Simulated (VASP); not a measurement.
Input of a VASP 6.6.1 run:

INCAR

```
  PREC = Accurate
  ENCUT = 520
  EDIFF = 1E-6
  ISMEAR = -1
  SIGMA = 0.02
  LREAL = Auto
  LASPH = T
  NELM = 150
  ALGO = Normal
  ISIF = 2
  LWAVE = F
  LCHARG = T
  ISPIN = 2
  MAGMOM = 0 0 0 0 0 0 0 0 0 0 0 0 0 0 0 0 0 0 0 0 0 0 0 0 0 0 0 0 0 0 0 0 1
  LORBIT = 11
  LMAXMIX = 4
  GGA = PS
  LELF = T
  LVHAR = T
  NBANDS = 96
```

File KPOINTS:

```
Automatic mesh
0
Gamma
  1 1 1
```

File POSCAR:

```
TiB16N16
1.0
   10.0400000000      0.0000000000      0.0000000000
   -5.0200000000      8.6948950000      0.0000000000
    0.0000000000      0.0000000000     12.0000000000
B N Ti
16 16 1
Direct
    0.0024318783      0.0029475958      0.0863353150
    0.0044961114      0.2549720892      0.0844940523
    0.0024310901      0.5049555589      0.0859995015
    0.0018703224      0.7536656052      0.0858266703
    0.2517102465      0.0035126889      0.0858012103
    0.2523779435      0.2538977018      0.0829064703
    0.2523785724      0.5039467493      0.0828916714
    0.2517026984      0.7536667215      0.0858440743
    0.5004254992      0.0029497250      0.0863570727
    0.5014251700      0.2538987747      0.0828961919
    0.5017653291      0.5036224834      0.0819129231
    0.5014357212      0.7530081021      0.0833110755
    0.7504174318      0.0009158789      0.0850226325
    0.7503859387      0.2549821965      0.0844636814
    0.7514775608      0.5039508004      0.0828655590
    0.7514819693      0.7530084379      0.0832962403
    0.1684636837      0.0869071257      0.0852593601
    0.1702538777      0.3378610216      0.0812285503
    0.1684547480      0.5870237254      0.0851372445
    0.1684280912      0.8369485457      0.0862900797
    0.4183536630      0.0869069509      0.0852642698
    0.4184740619      0.3370424508      0.0821898934
    0.4184749531      0.5869114193      0.0823703698
    0.4183477045      0.8369171477      0.0855145221
    0.6686093613      0.0870528365      0.0863595021
    0.6675121938      0.3378627502      0.0811929316
    0.6683442466      0.5869120201      0.0823535810
    0.6675282749      0.8351488856      0.0819350482
    0.9183522655      0.0870466493      0.0863431809
    0.9183343949      0.3367653543      0.0859161327
    0.9184760850      0.5870232135      0.0851125469
    0.9184767667      0.8369141275      0.0854880051
    0.8356410449      0.1714851661      0.2459860402
```

Potentials or basis: VASP PAW PBE potentials, release 64 (B, N, Ti_sv).

Launch:

```console
$ cat potpaw_PBE.64/B/POTCAR potpaw_PBE.64/N/POTCAR potpaw_PBE.64/Ti_sv/POTCAR > POTCAR
$ mpirun -np 1 vasp_gam > vasp.out
```

(1) Estimate the band gap on the k mesh.

(2) Estimate the largest force.

Results:

(1) 0.49 eV, direct.

(2) 0.265 eV/Å.

Caveat: the PAW data sets were made with another functional, which shifts forces and pressure a little.

Run time: the PBEsol single point behind this (33 atoms in its input) needed 12 min on one MPI rank of Intel Xeon Platinum 8488C (Sapphire Rapids). The host was shared with other jobs.
